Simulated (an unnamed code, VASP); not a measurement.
# Cross-check of TiSn between VASP and the unnamed code

Wanted: the spread between two codes on one cell, functional and k mesh. The cell is generated by rule, not measured, and may not be a known phase. The cell is taken from a series of runs on this material, whose earlier steps may have relaxed, scaled, displaced or heated it; both programs get it as it stands.

Main program and level: unnamed code; plane waves, with VASP 6.6.1 beside it; PBE.

The structure was built from a prototype and need not be the compound's stable phase.

### Step 1. Starting point

It takes space group P4/nmm (No. 129, tetragonal). The conventional cell has a = 3.961 Å, b = 3.961 Å, c = 5.601 Å, α = 90.00°, β = 90.00°, γ = 90.00°. Ti has 6 Sn at 2.78 to 2.83 Å nearest. Sn has 6 Ti at 2.78 to 2.83 Å nearest. Farther neighbours are not listed.

Coordinates:

```xyz
4
Lattice="0.0000 -2.8006 -2.8006 0.0000 2.8006 -2.8006 5.6012 0.0000 0.0000" Properties=species:S:1:pos:R:3 pbc="T T T"
Ti    2.5806    0.0000   -2.8006
Ti    0.2200    0.0000    0.0000
Sn    5.3982    0.0000   -2.8006
Sn    3.0035    0.0000    0.0000
```

### Step 2. VASP: single point, PBE, pair 1

With cell and atoms fixed, the geometry can't cause a difference; cores, projectors, grids and the points listed under the comparison can.

Lines of VASP's logs that name or quote its potential files are left out.

The input, INCAR:

```
SYSTEM = TiSn
PREC = Accurate
ENCUT = 500
EDIFF = 1E-06
NELM = 120
ISMEAR = 1
SIGMA = 0.15
LREAL = .FALSE.
ALGO = Normal
GGA = PE
NBANDS = 32
LASPH = .TRUE.
LORBIT = 11
LWAVE = .FALSE.
LCHARG = .FALSE.
ISIF = 2
GGA_COMPAT = .FALSE.
KPAR = 2
```

The input, POSCAR:

```
TiSn
1.0
    0.0000000000     -2.8005900653     -2.8005900653
    0.0000000000      2.8005900653     -2.8005900653
    5.6011801306      0.0000000000      0.0000000000
Ti Sn
2 2
Direct
    0.5000000000      0.5000000000      0.4607225629
    0.0000000000      0.0000000000      0.0392774371
    0.5000000000      0.5000000000      0.9637651296
    0.0000000000      0.0000000000      0.5362348704
```

The input, KPOINTS:

```
Automatic mesh
0
Gamma
10 10 8
0 0 0
```

PAW data sets: Ti_sv and Sn_d (PBE family, release 64).

Run with:

```sh
$ mpirun -np 2 vasp_std
```

Numbers of over 12 decimals in the logs are rounded to 6 here.

What it wrote:

```text
[banner, memory and clock lines left out]
running    2 mpi-ranks, on    1 nodes
 distrk:  each k-point on    1 cores,    2 groups
 distr:  one band on    1 cores,    1 groups

 POSCAR found type information on POSCAR TiSn
 POSCAR found :  2 types and       4 ions
 LDA part: xc-table for (Slater+PW92), standard interpolation
 POSCAR, INCAR and KPOINTS ok, starting setup
 FFT: planning ... GRIDC
 FFT: planning ... GRID_SOFT
 FFT: planning ... GRID
 WAVECAR not read
 entering main loop
       N       E                     dE             d eps       ncg     rms          rms(c)
DAV:   1     0.567012207444E+03    0.56701E+03   -0.25537E+04  6736   0.233E+03
DAV:   2     0.498953317061E+02   -0.51712E+03   -0.51008E+03  6728   0.606E+02
DAV:   3    -0.213855414865E+02   -0.71281E+02   -0.70318E+02  9536   0.201E+02
DAV:   4    -0.275064403756E+02   -0.61209E+01   -0.60609E+01 10008   0.517E+01
DAV:   5    -0.278106313413E+02   -0.30419E+00   -0.30415E+00  9384   0.916E+00    0.139E+01
DAV:   6    -0.244809504990E+02    0.33297E+01   -0.49043E+01  8512   0.354E+01    0.711E+00
DAV:   7    -0.236689375620E+02    0.81201E+00   -0.11511E+01  8448   0.193E+01    0.314E+00
DAV:   8    -0.236179252157E+02    0.51012E-01   -0.10117E+00  7816   0.583E+00    0.104E+00
DAV:   9    -0.236182258830E+02   -0.30067E-03   -0.81682E-02  9608   0.204E+00    0.561E-01
DAV:  10    -0.236198474428E+02   -0.16216E-02   -0.25468E-02  9424   0.925E-01    0.136E-01
DAV:  11    -0.236194312677E+02    0.41618E-03   -0.47063E-03  8664   0.447E-01    0.612E-02
DAV:  12    -0.236193984091E+02    0.32859E-04   -0.21871E-04  9928   0.948E-02    0.181E-02
DAV:  13    -0.236193885390E+02    0.98701E-05   -0.42299E-05  8640   0.336E-02    0.579E-03
DAV:  14    -0.236193875931E+02    0.94587E-06   -0.72941E-06  7240   0.175E-02
   1 F= -.23619388E+02 E0= -.23620252E+02  d E =0.259217E-02
```

From OUTCAR (step 2):

```text
ion  position               nearest neighbor table
   1  0.500  0.500  0.461-   3 2.78   3 2.82   4 2.83   4 2.83   4 2.83   4 2.83
   2  0.000  0.000  0.039-   4 2.78   4 2.82   3 2.83   3 2.83   3 2.83   3 2.83
   3  0.500  0.500  0.964-   1 2.78   1 2.82   2 2.83   2 2.83   2 2.83   2 2.83   4 3.68   4 3.68
                             4 3.68   4 3.68
   4  0.000  0.000  0.536-   2 2.78   2 2.82   1 2.83   1 2.83   1 2.83   1 2.83   3 3.68   3 3.68
                             3 3.68   3 3.68

  LATTYP: Found a simple tetragonal cell.
 ALAT       =     3.9606324530
 C/A-ratio  =     1.4142135624

 Subroutine GETGRP returns: Found 16 space group operations
 (whereof  8 operations were pure point group operations)

The static configuration has the point symmetry C_4v.
 The point group associated with its full space group is D_4h.

 Found    105 irreducible k-points:

   k-points           NKPTS =    105   k-points in BZ     NKDIM =    105   number of bands    NBANDS=     32

   dimension x,y,z NGX =    30 NGY =   30 NGZ =   42
   dimension x,y,z NGXF=    60 NGYF=   60 NGZF=   84

   ENCUT  =  500.0 eV  36.75 Ry    6.06 a.u.   7.22  7.22 10.21*2*pi/ulx,y,z

   NELECT =      52.0000    total number of electrons

 k-points in reciprocal lattice and weights: Automatic mesh
   0.00000000  0.00000000  0.00000000       0.001
   0.10000000  0.00000000  0.00000000       0.005
   0.20000000  0.00000000  0.00000000       0.005
   0.30000000  0.00000000  0.00000000       0.005
   0.40000000  0.00000000  0.00000000       0.005
   0.50000000  0.00000000  0.00000000       0.003
   0.10000000  0.10000000  0.00000000       0.005
   0.20000000  0.10000000  0.00000000       0.010
   0.30000000  0.10000000  0.00000000       0.010
[...]
0.50000000  0.40000000  0.50000000       0.005
   0.50000000  0.50000000  0.50000000       0.001

 average (electrostatic) potential at core
       1 -73.2144       2 -73.2144       3 -98.2122       4 -98.2122

 E-fermi :   8.1538

 k-point     1 :       0.0000    0.0000    0.0000
  band No.  band energies     occupation
    ...
     20       1.3793      2.00000
     21       4.7800      2.00000
     22       7.2046      2.00000
     23       7.9327      2.05762
     24       7.9327      2.05762
     25       8.3874     -0.05006
     26       8.6088     -0.00015
     27       8.6820     -0.00001
     28       8.6820     -0.00001
     29       8.8492     -0.00000
    ...

 k-point     2 :       0.1000    0.0000    0.0000
  band No.  band energies     occupation
    ...
     20       1.4258      2.00000
     21       4.8499      2.00000
     22       6.7897      2.00000
     23       7.8362      2.01076
     24       7.8895      2.03187
     25       8.2810     -0.00290
     26       8.3576     -0.06633
     27       8.4110     -0.03579
     28       8.5662     -0.00071
     29       8.7902     -0.00000
    ...

 k-point     3 :       0.2000    0.0000    0.0000
  band No.  band energies     occupation
    ...
     22       5.8817      2.00000
     23       7.5306      2.00000
     24       7.7219      2.00036
     25       7.7733      2.00197
     26       7.9168      2.04799
     27       8.3619     -0.06442
     28       8.5569     -0.00096
     29       8.7965     -0.00000
     30       9.3424     -0.00000
     31       9.3452     -0.00000
    ...

  Total        0.0286694     -0.5616554     -0.5616554      0.0000000      0.0000000      0.0000000
  in kB        0.5227811    -10.2416960    -10.2416960      0.0000000      0.0000000      0.0000000
  external PRESSURE =      -6.6535370 kB  Pullay stress =       0.0000000 kB

  energy-cutoff  :      500.00
  volume of cell :       87.86
      direct lattice vectors                 reciprocal lattice vectors
     0.000000000 -2.800590065 -2.800590065     0.000000000 -0.178533805 -0.178533805
     0.000000000  2.800590065 -2.800590065     0.000000000  0.178533805 -0.178533805
     5.601180131  0.000000000  0.000000000     0.178533805  0.000000000  0.000000000

 POSITION                                       TOTAL-FORCE (eV/Angst)
 -----------------------------------------------------------------------------------
      2.58059      0.00000     -2.80059        -0.125986     -0.000000     -0.000000
      0.22000      0.00000      0.00000         0.125986      0.000000      0.000000
      5.39822      0.00000     -2.80059         0.060921      0.000000     -0.000000
      3.00355      0.00000      0.00000        -0.060921     -0.000000      0.000000
 -----------------------------------------------------------------------------------
    total drift:                                0.000000      0.000000     -0.000000

  FREE ENERGIE OF THE ION-ELECTRON SYSTEM (eV)
  ---------------------------------------------------
  free  energy   TOTEN  =       -23.6193875931 eV

  energy  without entropy=      -23.6219797598  energy(sigma->0) =      -23.62025165

 total charge
# of ion       s       p       d       tot
------------------------------------------
    1        2.155   6.079   1.920  10.154
    2        2.155   6.079   1.920  10.154
    3        1.170   1.356   9.967  12.493
    4        1.170   1.356   9.967  12.493
--------------------------------------------------
tot          6.650  14.871  23.774  45.294

[... 3 further parts left out ...]
```

The run ends at a pressure of -0.67 GPa, with forces up to 0.13 eV/Å.

### Step 3. The unnamed code: single point, PBE, pair 1

The unnamed code runs on its default PAW (the set named soft_2) files.

The same cell, functional, mesh and smearing now go to the unnamed code, which takes its cutoff from its data sets.

The input, input.yaml:

```yaml
crystal:
  lattice:
    - [0.0, -2.8005900653, -2.8005900653]
    - [0.0, 2.8005900653, -2.8005900653]
    - [5.6011801306, 0.0, 0.0]
  atoms:
    - { symbol: Ti, position: [0.5, 0.5, 0.4607225629] }
    - { symbol: Ti, position: [0.0, 0.0, 0.0392774371] }
    - { symbol: Sn, position: [0.5, 0.5, -0.0362348704] }
    - { symbol: Sn, position: [0.0, 0.0, 0.5362348704] }
kpoints:
  mp_grid: { grid: [10, 10, 8] }
hamiltonian:
  xc: pbe
scf:
  occupations: { method: methfessel_paxton, width: 0.15 }
output:
  forces: true
  stress: true
  eigenvalues: true
```

Run with:

```sh
$ dft run input.yaml --threads 4 --pin off --max-ram 7168MiB --backend cpu --events-out ev --progress --plain --runs-dir out
```

What it wrote:

```text
Engine: dft, aarch64-unknown-linux-gnu
Pseudopotentials: kind: paw
Pseudopotential: Ti, paw, valence charge 12, recommended cutoff 420 eV (normal), Ti.paw
Pseudopotential: Sn, paw, valence charge 14, recommended cutoff 420 eV (normal), Sn.paw
Functional definition: PBE
  parameter kappa = 0.804
  parameter beta = 0.066725
  exchange = pbe_x(kappa = kappa, mu = beta*pi^2/3)
  correlation = pbe_c(beta = beta)
Crystal: 4 atoms, lattice volume = 87.864 Å³
Basis set: ecut = 420 eV, 1715 PW (Γ), exchange–correlation on 54×54×80 points (8 copies of the dense FFT grid, shifted against one another)
Bands: 32, of which v1, the nominal top of the filled ones, is band 26 counted from 1 (25 counted from 0)
Symmetry: 16 space group operations
Space group: P4/nmm (ITA 129), of the structure as read, at distance tolerance 4.4e-5 Å
k-points: 105 of 800
Non-local potential: Ti, projectors of the file, l = 0: 3, l = 1: 2, l = 2: 3, l = 3: 1
Non-local potential: Sn, projectors of the file, l = 0: 2, l = 1: 2, l = 2: 2, l = 3: 2
PAW form: soft (Blöchl's): semilocal exchange-correlation on the pseudo side does not see the compensation charge
PAW one-centre angular grid: Ti, 590 points (default); XC on 64 Gauss nodes
PAW one-centre angular grid: Sn, 590 points (default); XC on 64 Gauss nodes
Initial density: superposition of atomic densities (neutral atoms: chi_scale 0, normalization atom), corrected by the library's trained network
Initial wavefunctions: pseudopotential atomic-orbital guess
Functional: x = pbe(κ = 0.804, μ = 0.219515), c = pbe(β = 0.066725)
SCF iter   1: F=—  HF=-17048.024975 eV  |F-HF|=—  |Δ(HF+E_count)|=         —  Δρ=7.51e-3  dr2=6.75e-2  ethr=1.77e-3  ⟨swp⟩=5.9  Hψ=14341  notcnv=0
preconditioner: auto → Kerker (q_TF=auto, 2.500 Å⁻¹)  [metal: Δε(μ)=0.018 eV  Ē_g=14.100 eV  σ=0.150 eV  W_gap=0.10  n_scr=20 (ndim 8)  ℏωp=23.8 eV  f_vac=0.000  D(μ)=1.49/eV (n_scr^D=6)]
SCF iter   2: F=—  HF=-17048.017874 eV  |F-HF|=—  |Δ(HF+E_count)|=   7.10e-3  S|Δr|=    0.00e0  Δρ=3.46e-3  dr2=1.15e-2  ethr=1.30e-4  ⟨swp⟩=1.9  Hψ=4530  notcnv=0  defer=11
SCF iter   3: F=—  HF=-17048.017033 eV  |F-HF|=—  |Δ(HF+E_count)|=   8.41e-4  S|Δr|=    0.00e0  Δρ=1.03e-3  dr2=1.18e-3  ethr=2.21e-5  ⟨swp⟩=2.0  Hψ=3925  notcnv=0  defer=11
SCF iter   4: F=—  HF=-17048.016935 eV  |F-HF|=—  |Δ(HF+E_count)|=   9.85e-5  S|Δr|=    0.00e0  Δρ=1.85e-4  dr2=7.31e-5  ethr=2.27e-6  ⟨swp⟩=2.0  Hψ=4113  notcnv=0  defer=11
SCF iter   5: F=—  HF=-17048.016956 eV  |F-HF|=—  |Δ(HF+E_count)|=   2.18e-5  S|Δr|=    0.00e0  Δρ=6.19e-5  dr2=7.32e-6  ethr=1.41e-7  ⟨swp⟩=2.0  Hψ=4045  notcnv=0  defer=11
SCF iter   6: F=—  HF=-17048.016955 eV  |F-HF|=—  |Δ(HF+E_count)|=   1.18e-6  S|Δr|=    0.00e0  Δρ=2.30e-5  dr2=6.59e-7  ethr=1.41e-8  ⟨swp⟩=2.0  Hψ=5253  notcnv=0  defer=11
SCF iter   7: F=-17048.016955 eV  HF=-17048.016955 eV  |F-HF|=4.04e-8  |Δ(HF+E_count)|=   1.03e-7  S|Δr|=    0.00e0  Δρ=8.25e-6  dr2=8.69e-8  ethr=1.92e-10  ⟨swp⟩=7.3  Hψ=13972  notcnv=0
SCF 1 converged in 7 iterations: F = -17048.016955 eV  dr2 = 8.69e-8
  greatest PAW one-centre occupation: 0.999 electrons in one spin orbital (limit 2), on the Ti atom at site 1 (counted from 0), in its partial waves of l = 0
SCF converged after 7 iterations
Stability not checked: this state was not tested for a lower state beside it, because cold or Methfessel-Paxton smearing, or corrected tetrahedra, fill the levels in a way that the test cannot read (fill_not_monotonic; see scf.lower_state_search)
Free energy (F): -17048.016955 eV
Harris-Foulkes:  -17048.016955 eV  (|F-HF|=4.04e-8)
Internal energy: -17048.019530 eV  (E = F + TS)
E sigma→0 (E₀):  -17048.017599 eV
Entropy (-TS):   0.002575 eV (0.644 meV/atom)
Fermi energy:    11.820164 eV
--- Per-component energies (eV) ---
  E_band       = -484.133046
  E_kinetic    = 918.921640
  E_local      = -3399.036451  (includes V_loc(G=0)·N_el)
  E_nonlocal   = -45.238570
  E_hartree    = 1767.566576
  E_xc         = -959.312982
  E_vxc        = -435.477471  (∫ρ·V_xc dr)
  E_paw        = -10371.649954  (= ΣΔE_a)
  E_vpaw       = -1058.430437  (= ΣTr[D̂ρ^β])
  E_aug_tail   = 0.000234  (compensation charges beyond the density's cutoff)
  E_ewald      = -4959.270022
  E_smearing   = 0.002575  (= −TS)
  E_closure    = -0.000000  (closes the sum)
  Σ components = -17048.016955   (vs F -17048.016955, Δ=0.00e0)
--- Forces (eV/Å), atoms counted from 1 ---
  atom   1  Ti    -0.12762202     0.00000000     0.00000000
  atom   2  Ti     0.12762202     0.00000000     0.00000000
  atom   3  Sn     0.06049766     0.00000000    -0.00000000
  atom   4  Sn    -0.06049766    -0.00000000     0.00000000
  max |Σ_I F_I| component: 6.94e-18 eV/Å
--- Stress (GPa, compression-positive) ---
        0.056989       0.000000       0.000000
        0.000000      -1.021501       0.000000
        0.000000       0.000000      -1.021501
  P = ⅓ Tr σ = -0.6620 GPa (-6.620 kbar)
--- Band table (eV; the first three rows and the last of 105) ---
  k-point 0: bands = [... 22 lower, 11.5994, 11.5994, 12.0543, 12.2768, 12.3478, 12.3478, 12.5174, 12.7855, ... 2 higher]
  k-point 1: bands = [... 22 lower, 11.5330, 11.5330, 12.0077, 12.2246, 12.2585, 12.2585, 12.2867, 12.7734, ... 2 higher]
  k-point 2: bands = [... 22 lower, 11.3957, 11.3957, 11.5939, 11.8839, 12.1358, 12.1358, 12.3127, 12.7419, ... 2 higher]
  k-point 104: bands = [... 22 lower, 9.8132, 9.8132, 9.8136, 9.8136, 12.2989, 12.2989, 13.1747, 13.1747, ... 2 higher]
```

The job ended after 4.2 s (4 threads of Arm Neoverse V2, shared host).

Reading the cycles: dr2 is the Hartree energy of the density residual (eV), the measure of convergence; HF is the Harris–Foulkes estimate of the energy, which meets the free energy F at convergence.

The run ends at a pressure of -0.66 GPa, with forces up to 0.13 eV/Å.

### Step 4. Side by side

Known differences besides the potentials themselves: the cutoff is 420 eV in the unnamed code and 500 eV in VASP. Total energies have different zeros and are not compared.

Compared:

```csv
quantity,unnamed code,VASP,difference
pressure (GPa),-0.66,-0.67,0.00
```

Forces (eV/Å; atoms numbered as in POSCAR):

```csv
atom,"unnamed code x, y, z","VASP x, y, z"
Ti1,"-0.128, 0.000, 0.000","-0.126, 0.000, 0.000"
Ti2,"0.128, 0.000, 0.000","0.126, 0.000, 0.000"
Sn3,"0.060, 0.000, 0.000","0.061, 0.000, 0.000"
Sn4,"-0.060, 0.000, 0.000","-0.061, 0.000, 0.000"
```

The forces differ by 0.7 meV/Å r.m.s., which is 1.2 % of the r.m.s. force of 0.057 eV/Å (both taken over all components).

### Step 5. VASP: single point, PBE, pair 2

A single point takes one fixed geometry, so differences don't come from the geometry; what else differs is listed under the comparison.

INCAR is that of step 2.

The input, POSCAR:

```
TiSn
1.0
    0.0000000000     -2.8005900653     -2.8005900653
    0.0000000000      2.8005900653     -2.8005900653
    5.6011801306      0.0000000000      0.0000000000
Ti Sn
2 2
Direct
    0.5000000000      0.5000000000      0.4428691825
    0.0000000000      0.0000000000      0.0571308175
    0.5000000000      0.5000000000      0.9472947340
    0.0000000000      0.0000000000      0.5527052660
```

KPOINTS is that of step 2.

Run with:

```sh
$ mpirun -np 2 vasp_std
```

What it wrote:

```text
[... set-up lines as in an earlier step ...]
 entering main loop
       N       E                     dE             d eps       ncg     rms          rms(c)
DAV:   1     0.564550881786E+03    0.56455E+03   -0.25474E+04  6736   0.232E+03
DAV:   2     0.498241682022E+02   -0.51473E+03   -0.50758E+03  6752   0.604E+02
DAV:   3    -0.211508819759E+02   -0.70975E+02   -0.70106E+02  9552   0.201E+02
DAV:   4    -0.274565254873E+02   -0.63056E+01   -0.62468E+01  9976   0.521E+01
[...]
DAV:  12    -0.236467625620E+02    0.53198E-04   -0.34960E-04  9504   0.115E-01    0.181E-02
DAV:  13    -0.236467548431E+02    0.77189E-05   -0.55045E-05  8392   0.340E-02    0.471E-03
DAV:  14    -0.236467544893E+02    0.35383E-06   -0.28036E-06  6064   0.133E-02
   1 F= -.23646754E+02 E0= -.23647331E+02  d E =0.173054E-02
```

From OUTCAR (step 5):

```text
  Total       -0.2403856     -1.0232204     -1.0232204      0.0000000      0.0000000      0.0000000
  in kB       -4.3833933    -18.6582599    -18.6582599      0.0000000      0.0000000      0.0000000
  external PRESSURE =     -13.8999710 kB  Pullay stress =       0.0000000 kB

 POSITION                                       TOTAL-FORCE (eV/Angst)
 -----------------------------------------------------------------------------------
      2.48059      0.00000     -2.80059        -0.316209     -0.000000     -0.000000
      0.32000      0.00000      0.00000         0.316209      0.000000     -0.000000
      5.30597      0.00000     -2.80059         0.086129      0.000000      0.000000
      3.09580      0.00000      0.00000        -0.086129     -0.000000     -0.000000
 -----------------------------------------------------------------------------------
    total drift:                                0.000000      0.000000     -0.000000

  FREE ENERGIE OF THE ION-ELECTRON SYSTEM (eV)
  ---------------------------------------------------
  free  energy   TOTEN  =       -23.6467544893 eV

  energy  without entropy=      -23.6484850333  energy(sigma->0) =      -23.64733134

[... 2 parts as in an earlier step ...]

[... 1 further part left out ...]
[key lines of the parts left out:]
E-fermi :   8.1051
```

The run ends at a pressure of -1.39 GPa, with forces up to 0.32 eV/Å.

### Step 6. The unnamed code: single point, PBE, pair 2

The same cell, functional, mesh and smearing now go to the unnamed code, which takes its cutoff from its data sets.

The cell is taken from a series of runs on this material, whose earlier steps may have relaxed, scaled, displaced or heated it; both programs get it as it stands.

input.yaml, the sections that differ from step 3:

```yaml
crystal:
  lattice:
    - [0.0, -2.8005900653, -2.8005900653]
    - [0.0, 2.8005900653, -2.8005900653]
    - [5.6011801306, 0.0, 0.0]
  atoms:
    - { symbol: Ti, position: [0.5, 0.5, 0.4428691825] }
    - { symbol: Ti, position: [0.0, 0.0, 0.0571308175] }
    - { symbol: Sn, position: [0.5, 0.5, -0.052705266] }
    - { symbol: Sn, position: [0.0, 0.0, 0.552705266] }
# kpoints, hamiltonian, scf, output: as in step 3
```

Run with:

```sh
$ dft run input.yaml --threads 4 --pin off --max-ram 7168MiB --backend cpu --events-out ev --progress --plain --runs-dir out
```

What it wrote:

```text
[...]
Crystal: 4 atoms, lattice volume = 87.864 Å³
Basis set: ecut = 420 eV, 1715 PW (Γ), exchange–correlation on 54×54×80 points (8 copies of the dense FFT grid, shifted against one another)
Bands: 32, of which v1, the nominal top of the filled ones, is band 26 counted from 1 (25 counted from 0)
Symmetry: 16 space group operations
[...]
k-points: 105 of 800
[...]
k-point 0: bands = [... 22 lower, 11.4597, 11.4597, 12.1758, 12.2635, 12.4569, 12.4569, 12.7290, 12.7290, ... 2 higher]
  k-point 1: bands = [... 22 lower, 11.3833, 11.3833, 12.1321, 12.2703, 12.3250, 12.3250, 12.3974, 12.8862, ... 2 higher]
  k-point 2: bands = [... 22 lower, 11.2291, 11.2291, 11.7854, 12.0190, 12.1970, 12.1970, 12.2877, 12.8639, ... 2 higher]
  k-point 104: bands = [... 22 lower, 9.7045, 9.7045, 10.0605, 10.0605, 12.0719, 12.0719, 13.1869, 13.1869, ... 2 higher]
[key lines of the parts left out:]
SCF converged after 7 iterations
Free energy (F): -17048.044721 eV
Fermi energy:    11.773191 eV
P = ⅓ Tr σ = -1.3889 GPa (-13.889 kbar)
```

It took 4.3 s on 4 threads of Arm Neoverse V2, shared host.

The run ends at a pressure of -1.39 GPa, with forces up to 0.32 eV/Å.

(Part 1 of 2 ends here.)

[Lines on the potential files, build, host, timing and source positions are cut from VASP's logs without a mark.]

[Logs are printed without paths, hosts, clocks, repeated set-up lines and the standing remarks that a program may print on its own settings, such as how far it seeks lower states.]

[Hosts, paths, dates, database ids (printed as entryN), source tags and the programs' standing remarks are cut or masked in the printed files.]

[VASP runs that did not converge can be left out without a line of their own.]
